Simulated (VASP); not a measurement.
These are LDA (Ceperley-Alder, Perdew-Zunger), VASP's LDA PAW potentials (set 64) (plane waves; VASP) values and carry that method's errors.

The input files of a VASP run:

File KPOINTS:
```
K-points
0
gamma
  6 6 6
0.5 0.5 0.5
```

**POSCAR**
```
CsSnBr3
1
    5.8816350000     0.0000000000     0.0000000000
    0.0000000000     5.8816350000     0.0000000000
    0.0000000000     0.0000000000     5.8816350000
Cs Sn Br
1 1 3
Direct
  0.0000000000   0.0000000000   0.0000000000
  0.5000000000   0.5000000000   0.5000000000
  0.5000000000   0.0000000000   0.5000000000
  0.0000000000   0.5000000000   0.5000000000
  0.5000000000   0.5000000000   0.0000000000
```

### INCAR
```
! general
SYSTEM  = CsSnBr3
PREC    = Accurate
ENCUT   = 240
LREAL   = .FALSE.
LASPH   = .TRUE.

! electronic loop
EDIFF   = 1E-03
NELM    = 100
ALGO    = Normal
LMAXMIX = 4

! smearing
ISMEAR  = 0
SIGMA   = 0.05

! ions
ISIF    = 2

! output
LWAVE   = .FALSE.
LCHARG  = .FALSE.
```

POTCAR, in this order: Cs_sv Sn_d Br (LDA.64 set). Program: vasp_std.

The run wrote:

**OSZICAR**
```
       N       E                     dE             d eps       ncg     rms          rms(c)
DAV:   1     0.265453271557E+03    0.26545E+03   -0.13256E+04   560   0.925E+02
DAV:   2     0.868935865730E+01   -0.25676E+03   -0.25074E+03   656   0.248E+02
DAV:   3    -0.175052231071E+02   -0.26195E+02   -0.26081E+02   568   0.943E+01
DAV:   4    -0.182277775233E+02   -0.72255E+00   -0.72076E+00   672   0.184E+01
DAV:   5    -0.182422707200E+02   -0.14493E-01   -0.14486E-01   630   0.223E+00    0.484E+00
DAV:   6    -0.177770095080E+02    0.46526E+00   -0.91093E-01   676   0.490E+00    0.285E+00
DAV:   7    -0.177222595948E+02    0.54750E-01   -0.31972E-01   674   0.243E+00    0.104E+00
DAV:   8    -0.177193527099E+02    0.29069E-02   -0.38106E-02   654   0.127E+00    0.153E-01
DAV:   9    -0.177187778012E+02    0.57491E-03   -0.39261E-03   542   0.379E-01
   1 F= -.17718778E+02 E0= -.17718778E+02  d E =-.287367E-14
```

File OUTCAR:
```
------------------------ aborting loop because EDIFF is reached ----------------------------------------
  FORCE on cell =-STRESS in cart. coord.  units (eV):
  Direction    XX          YY          ZZ          XY          YZ          ZX
  --------------------------------------------------------------------------------------
  Total       -3.2797480     -3.2797480     -3.2797480      0.0000000      0.0000000      0.0000000
  in kB      -25.8259819    -25.8259819    -25.8259819      0.0000000      0.0000000      0.0000000
  external PRESSURE =     -25.8259819 kB  Pullay stress =       0.0000000 kB
  volume of cell :      203.47
      direct lattice vectors                 reciprocal lattice vectors
     5.881635000  0.000000000  0.000000000     0.170020751  0.000000000  0.000000000
     0.000000000  5.881635000  0.000000000     0.000000000  0.170020751  0.000000000
     0.000000000  0.000000000  5.881635000     0.000000000  0.000000000  0.170020751
  FREE ENERGIE OF THE ION-ELECTRON SYSTEM (eV)
  ---------------------------------------------------
  free  energy   TOTEN  =       -17.7187778012 eV

  energy  without entropy=      -17.7187778012  energy(sigma->0) =      -17.71877780
```
(Selected blocks of OUTCAR.)

At this cut-off the stress carries a Pulay error, which pulls relaxed volumes low.

The structure comes from a computed database's CsSnBr3 entry; how it stands against other phases isn't given here. The cell was not relaxed at this level. The run is one of a series of settings (EDIFF = 1E-03, ENCUT = 240 against the base run), some of them coarse on purpose.
